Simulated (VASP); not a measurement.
Calculation: PBE GGA, VASP's PBE PAW potentials (set 64) (plane waves; VASP).

VASP input:

POSCAR:
```
Na2S
1
    0.0000000000     3.3354000000     3.3354000000
    3.3354000000     0.0000000000     3.3354000000
    3.3354000000     3.3354000000     0.0000000000
Na S
2 1
Direct
  0.2500000000   0.2500000000   0.2500000000
  0.7500000000   0.7500000000   0.7500000000
  0.0000000000   0.0000000000   0.0000000000
```

INCAR:
```
SYSTEM = Na2S
PREC = Accurate; ENCUT = 400; LREAL = .False.
LASPH = .True.
EDIFF = 1E-6; NELM = 100; ALGO = Normal
IMIX = 4; AMIX = 1.0; BMIX = 0.0001
ISMEAR = 0; SIGMA = 0.05
GGA = PE
ISIF = 2
LWAVE = .False.; LCHARG = .False.
```

**KPOINTS**
```
Automatic mesh
0
Gamma
5 5 5
0 0 0
```

POTCAR, in this order: Na_pv S (PBE.64 set). Program: vasp_std.

Output of the run:

OUTCAR:
```
 ion  position               nearest neighbor table
   1  0.250  0.250  0.250-
   2  0.750  0.750  0.750-
   3  0.000  0.000  0.000-
  LATTYP: Found a face centered cubic cell.
 ALAT       =     6.6708000000
 Subroutine PRICEL returns:
 Original cell was already a primitive cell.
 Subroutine GETGRP returns: Found 48 space group operations
The static configuration has the point symmetry O_h .
The dynamic configuration has the point symmetry O_h .
 Subroutine INISYM returns: Found 48 space group operations
 Subroutine IBZKPT returns following result:
 Found     10 irreducible k-points:

 Following reciprocal coordinates:
            Coordinates               Weight
  0.000000  0.000000  0.000000      1.000000
  0.200000  0.000000  0.000000      8.000000
  0.400000  0.000000  0.000000      8.000000
  0.200000  0.200000  0.000000      6.000000
  0.400000  0.200000  0.000000     24.000000
 -0.400000  0.200000  0.000000     24.000000
 -0.200000  0.200000  0.000000     12.000000
  0.400000  0.400000  0.000000      6.000000
...
```

### OSZICAR
```
       N       E                     dE             d eps       ncg     rms          rms(c)
DAV:   1     0.134454448421E+03    0.13445E+03   -0.94360E+03   280   0.124E+03
DAV:   2     0.469620833705E-01   -0.13441E+03   -0.13091E+03   298   0.336E+02
DAV:   3    -0.106076098235E+02   -0.10655E+02   -0.10610E+02   340   0.941E+01
DAV:   4    -0.108290873465E+02   -0.22148E+00   -0.22124E+00   334   0.141E+01
DAV:   5    -0.108329940425E+02   -0.39067E-02   -0.39064E-02   366   0.195E+00    0.364E+00
DAV:   6    -0.117964089921E+02   -0.96341E+00   -0.20978E+01   288   0.207E+01    0.101E+01
DAV:   7    -0.993593200411E+01    0.18605E+01   -0.72742E+00   312   0.124E+01    0.260E+00
DAV:   8    -0.996368326057E+01   -0.27751E-01   -0.34083E-01   286   0.349E+00    0.104E+00
DAV:   9    -0.996309370043E+01    0.58956E-03   -0.73188E-03   292   0.529E-01    0.207E-01
DAV:  10    -0.996310563567E+01   -0.11935E-04   -0.21374E-04   340   0.855E-02    0.119E-01
DAV:  11    -0.996309994597E+01    0.56897E-05   -0.16991E-05   318   0.465E-02    0.456E-02
DAV:  12    -0.996310017759E+01   -0.23162E-06   -0.40308E-06   322   0.178E-02
   1 F= -.99631002E+01 E0= -.99631002E+01  d E =-.310777E-16
```

File OUTCAR:
```
------------------------ aborting loop because EDIFF is reached ----------------------------------------
  FORCE on cell =-STRESS in cart. coord.  units (eV):
  Direction    XX          YY          ZZ          XY          YZ          ZX
  --------------------------------------------------------------------------------------
  Total       -0.6278914     -0.6278914     -0.6278914      0.0000000      0.0000000      0.0000000
  in kB      -13.5556803    -13.5556803    -13.5556803      0.0000000      0.0000000      0.0000000
  external PRESSURE =     -13.5556803 kB  Pullay stress =       0.0000000 kB
  volume of cell :       74.21
      direct lattice vectors                 reciprocal lattice vectors
     0.000000000  3.335400000  3.335400000    -0.149907058  0.149907058  0.149907058
     3.335400000  0.000000000  3.335400000     0.149907058 -0.149907058  0.149907058
     3.335400000  3.335400000  0.000000000     0.149907058  0.149907058 -0.149907058
 POSITION                                       TOTAL-FORCE (eV/Angst)
 -----------------------------------------------------------------------------------
      1.66770      1.66770      1.66770        -0.000000     -0.000000     -0.000000
      5.00310      5.00310      5.00310         0.000000      0.000000      0.000000
      0.00000      0.00000      0.00000         0.000000      0.000000      0.000000
 -----------------------------------------------------------------------------------
    total drift:                               -0.000000     -0.000000      0.000000
  FREE ENERGIE OF THE ION-ELECTRON SYSTEM (eV)
  ---------------------------------------------------
  free  energy   TOTEN  =        -9.9631001776 eV

  energy  without entropy=       -9.9631001776  energy(sigma->0) =       -9.96310018
```
(Selected blocks of OUTCAR.)

OUTCAR:
```
 val. band max:       -0.0505969736   @ k =   0.0000   0.0000   0.0000

 cond. band min:       2.2443016165   @ k =   0.0000   0.0000   0.0000


 Fermi energy:         0.2264952201

 k-point     1 :       0.0000    0.0000    0.0000
  band No.  band energies     occupation
      1     -22.4214      2.00000
      2     -22.4214      2.00000
      3     -22.4214      2.00000
      4     -22.3773      2.00000
      5     -22.3772      2.00000
      6     -22.3772      2.00000
      7     -10.1165      2.00000
      8      -0.0506      2.00000
      9      -0.0506      2.00000
     10      -0.0506      2.00000
     11       2.2443      0.00000
     12       7.4871      0.00000
     13       7.4871      0.00000
     14       7.4871      0.00000

 k-point     2 :       0.2000    0.0000    0.0000
  band No.  band energies     occupation
      1     -22.4184      2.00000
      2     -22.4173      2.00000
      3     -22.4173      2.00000
      4     -22.3831      2.00000
      5     -22.3816      2.00000
      6     -22.3816      2.00000
      7     -10.0464      2.00000
      8      -0.7667      2.00000
      9      -0.0967      2.00000
     10      -0.0967      2.00000
     11       3.2121      0.00000
     12       6.9555      0.00000
     13       7.5559      0.00000
     14       7.5559      0.00000

 k-point     3 :       0.4000    0.0000    0.0000
  band No.  band energies     occupation
      1     -22.4100      2.00000
      2     -22.4067      2.00000
      3     -22.4067      2.00000
      4     -22.3966      2.00000
      5     -22.3931      2.00000
      6     -22.3931      2.00000
      7      -9.9286      2.00000
      8      -1.4945      2.00000
      9      -0.1674      2.00000
     10      -0.1674      2.00000
     11       4.3306      0.00000
     12       6.2708      0.00000
     13       7.0473      0.00000
     14       7.0474      0.00000

 k-point     4 :       0.2000    0.2000    0.0000
  band No.  band energies     occupation
...
```

The compound is Na2S in the antifluorite structure. The cell was not relaxed at this level. The run is one of a series of settings (AMIX = 1.0, BMIX = 0.0001, IMIX = 4 against the base run), some of them coarse on purpose.
